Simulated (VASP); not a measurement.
Consider the following.

```
CsBr
1.0
    4.24817     0.00000     0.00000
    0.00000     4.24817     0.00000
    0.00000     0.00000     4.24817
Cs Br
1 1
Direct
  0.00000   0.00000   0.00000
  0.50000   0.50000   0.50000
```

All values below come from PBEsol GGA, VASP's PBE PAW potentials (set 64) (plane waves; VASP 6.6.1). Numerical set-up: 480 eV cut-off, 8×8×8 Γ-centred mesh, Gaussian smearing of 0.050 eV, potentials Cs_sv Br.

Unless said otherwise, spin-orbit coupling is left out, though it shifts the bands of the heavy elements here.

Each row applies one change to this cell, which was relaxed at other settings and keeps the small stress of the first row; at a fixed cut-off the stress holds a Pulay part, so it need not integrate to ΔE exactly. Stress is in GPa, positive when the cell is compressed; gaps are those on the k-mesh, and 0.00 means metallic.

| change | ΔE (meV/atom) | σxx | σyy | σzz | largest shear component, with its sign (GPa) | largest force (eV/Å) | gap (eV) |
|---|---|---|---|---|---|---|---|
| none | 0.0 | -0.01 | -0.01 | -0.01 | 0.00 | 0.000 | 4.42 |
| isotropic strain of +0.5 % | 0.4 | -0.23 | -0.23 | -0.23 | 0.00 | 0.000 | 4.37 |
| isotropic strain of -0.5 % | 0.5 | 0.24 | 0.24 | 0.24 | 0.00 | 0.000 | 4.48 |
| isotropic strain of +1.0 % | 1.6 | -0.44 | -0.44 | -0.44 | 0.00 | 0.000 | 4.31 |
| isotropic strain of -1.0 % | 1.8 | 0.51 | 0.51 | 0.51 | 0.00 | 0.000 | 4.53 |
| isotropic strain of +1.5 % | 3.5 | -0.63 | -0.63 | -0.63 | 0.00 | 0.000 | 4.26 |
| isotropic strain of -1.5 % | 4.2 | 0.80 | 0.80 | 0.80 | 0.00 | 0.000 | 4.59 |
| isotropic strain of +2.0 % | 6.1 | -0.81 | -0.81 | -0.81 | 0.00 | 0.000 | 4.20 |
| isotropic strain of -2.0 % | 7.5 | 1.12 | 1.12 | 1.12 | 0.00 | 0.000 | 4.65 |
| isotropic strain of +2.5 % | 9.4 | -0.97 | -0.97 | -0.97 | 0.00 | 0.000 | 4.15 |
| isotropic strain of -2.5 % | 12.0 | 1.46 | 1.46 | 1.46 | 0.00 | 0.000 | 4.62 |
| isotropic strain of +3.0 % | ? | ? | ? | ? | ? | ? | ? |
| isotropic strain of -3.0 % | ? | ? | ? | ? | ? | ? | ? |

Problem. Some entries are withheld; supply them.

Solution. 
- isotropic strain of -3.0 %, ΔE (meV/atom): 17.6
- isotropic strain of -3.0 %, σxx: 1.83
- isotropic strain of -3.0 %, σyy: 1.83
- isotropic strain of -3.0 %, σzz: 1.83
- isotropic strain of -3.0 %, largest shear component, with its sign (GPa): 0.00
- isotropic strain of -3.0 %, largest force (eV/Å): 0.000
- isotropic strain of -3.0 %, gap (eV): 4.58
- isotropic strain of +3.0 %, ΔE (meV/atom): 13.3
- isotropic strain of +3.0 %, σxx: -1.11
- isotropic strain of +3.0 %, σyy: -1.11
- isotropic strain of +3.0 %, σzz: -1.11
- isotropic strain of +3.0 %, largest shear component, with its sign (GPa): 0.00
- isotropic strain of +3.0 %, largest force (eV/Å): 0.000
- isotropic strain of +3.0 %, gap (eV): 4.10

Failed runs are left out, and for metals the shear rows, which the mesh's noise covers.

The compound is CsBr in the CsCl type structure.
